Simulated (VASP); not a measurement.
VASP ran on this input.

### KPOINTS
```
Automatic mesh
0
Gamma
6 6 6
0 0 0
```

File POSCAR:
```
EuS
1
    0.0000000000     2.9850000000     2.9850000000
    2.9850000000     0.0000000000     2.9850000000
    2.9850000000     2.9850000000     0.0000000000
Eu S
1 1
Direct
  0.0000000000   0.0000000000   0.0000000000
  0.5000000000   0.5000000000   0.5000000000
```

INCAR:
```
SYSTEM = EuS
PREC = Accurate
ENCUT = 520
EDIFF = 1E-6
NELM = 60
ALGO = Normal
LREAL = .FALSE.
LASPH = .TRUE.
ISMEAR = 0
SIGMA = 0.05
GGA = PE
LMAXMIX = 6
LWAVE = .FALSE.
LCHARG = .FALSE.
ISIF = 2
```

POTCAR, in this order: S Eu_2 (PBE.64 set). Program: vasp_std.

Output of the run:

File standard output:
```
 POSCAR found type information on POSCAR EuS
 POSCAR found :  2 types and       2 ions
 Reading from existing POTCAR
 Reading from existing POTCAR
 WARNING: type information on POSCAR and POTCAR are incompatible
 POTCAR overwrites the type information in POSCAR
 typ   1 type information:  Eu S
 WARNING: type information on POSCAR and POTCAR are incompatible
 POTCAR overwrites the type information in POSCAR
 typ   2 type information:  S  Eu
 LDA part: xc-table for (Slater+PW92), standard interpolation
 POSCAR, INCAR and KPOINTS ok, starting setup
 WAVECAR not read
 entering main loop
       N       E                     dE             d eps       ncg     rms          rms(c)
DAV:   1     0.589287419624E+02    0.58929E+02   -0.58901E+03   352   0.111E+03
DAV:   2    -0.493687658065E+01   -0.63866E+02   -0.59118E+02   512   0.284E+02
DAV:   3    -0.108048386841E+02   -0.58680E+01   -0.57578E+01   576   0.578E+01
DAV:   4    -0.109150433473E+02   -0.11020E+00   -0.10999E+00   608   0.691E+00
DAV:   5    -0.109159056937E+02   -0.86235E-03   -0.86186E-03   548   0.597E-01    0.123E+01
DAV:   6    -0.105985997117E+02    0.31731E+00   -0.95954E-01   560   0.565E+00    0.877E+00
DAV:   7    -0.106120233692E+02   -0.13424E-01   -0.16237E-01   616   0.264E+00    0.326E+00
DAV:   8    -0.106169930890E+02   -0.49697E-02   -0.20374E-02   514   0.990E-01    0.151E-01
DAV:   9    -0.106174300109E+02   -0.43692E-03   -0.90412E-04   488   0.264E-01    0.128E-01
DAV:  10    -0.106177794163E+02   -0.34941E-03   -0.53505E-04   470   0.165E-01    0.709E-02
DAV:  11    -0.106177647883E+02    0.14628E-04   -0.11028E-04   560   0.641E-02    0.202E-02
DAV:  12    -0.106177654026E+02   -0.61430E-06   -0.38416E-06   562   0.169E-02
   1 F= -.10617765E+02 E0= -.10617765E+02  d E =-.306602E-14
```

File OUTCAR:
```
------------------------ aborting loop because EDIFF is reached ----------------------------------------
  FORCE on cell =-STRESS in cart. coord.  units (eV):
  Direction    XX          YY          ZZ          XY          YZ          ZX
  --------------------------------------------------------------------------------------
  Total       -0.8171536     -0.8171536     -0.8171536      0.0000000     -0.0000000      0.0000000
  in kB      -24.6122486    -24.6122486    -24.6122486      0.0000000     -0.0000000      0.0000000
  external PRESSURE =     -24.6122486 kB  Pullay stress =       0.0000000 kB
  volume of cell :       53.19
      direct lattice vectors                 reciprocal lattice vectors
     0.000000000  2.985000000  2.985000000    -0.167504188  0.167504188  0.167504188
     2.985000000  0.000000000  2.985000000     0.167504188 -0.167504188  0.167504188
     2.985000000  2.985000000  0.000000000     0.167504188  0.167504188 -0.167504188
  FREE ENERGIE OF THE ION-ELECTRON SYSTEM (eV)
  ---------------------------------------------------
  free  energy   TOTEN  =       -10.6177654026 eV

  energy  without entropy=      -10.6177654026  energy(sigma->0) =      -10.61776540
```
(Selected blocks of OUTCAR.)

Q: Read the log: what went wrong, and how is it fixed?

A: The cause: POTCAR lists the elements in another order than POSCAR. The run ends without an error. Against the sound run, the pressure is nearly the same; the band gap is nearly the same. To mend it, use POTCAR Eu_2 S of the PBE.64 set.

The mended run (PBE GGA, plane waves, VASP's PBE PAW potentials (set 64)) converges, and its OSZICAR ends with
```
   1 F= -.10617766E+02 E0= -.10617766E+02  d E =-.301410E-14
```

The compound is EuS in the rock salt structure. The cell was not relaxed at this level. The 4f electrons are frozen in the core of the lanthanide potential, so 4f levels, which can set the real gap, and their magnetism are missing.
